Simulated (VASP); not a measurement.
Here is a VASP 6.6.1 calculation.

File INCAR:

```
SYSTEM = Cu5C2
ALGO = Normal
EDIFF = 1E-6
ENCUT = 520
GGA = PE
ISIF = 2
ISMEAR = -1
LASPH = .True.
LCHARG = .False.
LREAL = .False.
LWAVE = .False.
NBANDS = 40
NELM = 80
PREC = Accurate
SIGMA = 0.05
```

Contents of KPOINTS:

```
k-points
0
Gamma
  12 12 1
  0 0 0
```

The input POSCAR:

```
Cu5C2
1.0
    2.5560000000      0.0000000000      0.0000000000
   -1.2780000000      2.2135609321      0.0000000000
    0.0000000000      0.0000000000     24.7480000000
Cu C
5 2
Direct
    0.0000000000      0.0000000000      0.2626474867
    0.3333333333      0.6666666667      0.3469775335
    0.6666666667      0.3333333333      0.4313075804
    0.0000000000      0.0000000000      0.5156376273
    0.3333333333      0.6666666667      0.5999676742
    0.3333333333      0.6666666667      0.7373525133
    0.6666666667      0.3333333333      0.7373525133
```

Potentials or basis: VASP PAW PBE potentials, release 64 (Cu, C).

Command:

```console
$ cat potpaw_PBE.64/Cu/POTCAR potpaw_PBE.64/C/POTCAR > POTCAR
$ mpirun -np 1 vasp_std > vasp.out
```

(1) Estimate the band gap on the k mesh.

(2) Predict the largest force.

Results:

(1) none (metal or under the smearing width).

(2) 0.054 eV/Å.

Time and hardware: the PBE single point behind this (7 atoms in its input) took 1.8 min (wall time) on one MPI rank of Intel Xeon 6975P-C (Granite Rapids). The host was shared, so the time is rough.
